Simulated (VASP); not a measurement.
A run of VASP 6.6.1 is set up as follows.

File INCAR:

```
PREC = Accurate
ENCUT = 520
EDIFF = 1E-7
ISMEAR = 1
SIGMA = 0.1
LREAL = F
LASPH = T
NELM = 60
ALGO = Normal
ISIF = 2
LWAVE = F
LCHARG = F
ICORELEVEL = 1
KPAR = 2
```

KPOINTS

```
regular mesh
0
Gamma
  12 12 1
```

Contents of POSCAR:

```
Ta9O2                                   
1.0
    1.6600000000      2.3475945135      0.0000000000
   -1.6600000000      2.3475945135      0.0000000000
    0.0000000000      0.0000000000     32.7807561083
  Ta              O             
     9     2
Direct
     0.9518710659038492    0.9518710659038492    0.2131897662704275
     0.5041157774338547    0.5041157774338547    0.2856120188284683
     0.0177740939744293    0.0177740939744293    0.3568905801033738
     0.5163104386368104    0.5163104386368104    0.4284907424090983
     0.0157952250989270    0.0157952250989270    0.5000000000000000
     0.5163104386368104    0.5163104386368104    0.5715092575909014
     0.0177740939744293    0.0177740939744293    0.6431094198966264
     0.5041157774338547    0.5041157774338547    0.7143879811715320
     0.9518710659038492    0.9518710659038492    0.7868102337295723
     0.3320310115015911    0.3320310115015911    0.8196674836042425
     0.3320310115015911    0.3320310115015911    0.1803325163957577
```

Potentials or basis: VASP PAW LDA potentials, release 64 (Ta_pv, O).

Launch:

```console
$ cat potpaw_LDA.64/Ta_pv/POTCAR potpaw_LDA.64/O/POTCAR > POTCAR
$ mpirun -np 2 vasp_std > vasp.out
```

Question: Predict the largest force.

Answer: 0.831 eV/Å.

Question: Estimate the band gap on the k mesh.

Answer: None (metal or under the smearing width).

Core levels (eV, on the scale of the bands):
```csv
atom,levels
1 Ta,"1s -66876.7, 2s -11496.9, 2p -10089.7, 3s -2629.3, 3p -2209.8, 3d -1718.5, 4s -529.6, 4p -391.7, 4d -214.6, 4f -18.1, 5s -65.8"
2 Ta,"1s -66875.9, 2s -11496.0, 2p -10088.9, 3s -2628.4, 3p -2209.0, 3d -1717.6, 4s -528.8, 4p -390.8, 4d -213.8, 4f -17.3, 5s -64.9"
3 Ta,"1s -66875.8, 2s -11496.0, 2p -10088.8, 3s -2628.4, 3p -2208.9, 3d -1717.6, 4s -528.7, 4p -390.7, 4d -213.7, 4f -17.2, 5s -64.8"
4 Ta,"1s -66875.8, 2s -11495.9, 2p -10088.8, 3s -2628.4, 3p -2208.9, 3d -1717.6, 4s -528.7, 4p -390.7, 4d -213.7, 4f -17.2, 5s -64.8"
5 Ta,"1s -66875.8, 2s -11495.9, 2p -10088.8, 3s -2628.4, 3p -2208.9, 3d -1717.6, 4s -528.7, 4p -390.7, 4d -213.7, 4f -17.2, 5s -64.8"
6 Ta,"1s -66875.8, 2s -11495.9, 2p -10088.8, 3s -2628.4, 3p -2208.9, 3d -1717.6, 4s -528.7, 4p -390.7, 4d -213.7, 4f -17.2, 5s -64.8"
```

Caveat: an odd number of electrons without spin polarisation forces a metal; a magnetic or distorted state may lie lower. Spin-orbit coupling is left out, which matters for the levels of Ta.

Cost: the VASP run behind this (11 atoms in its input) took 9.9 min of wall time on 2 MPI ranks of Intel Xeon Platinum 8559C (Emerald Rapids). The host was shared with other jobs.
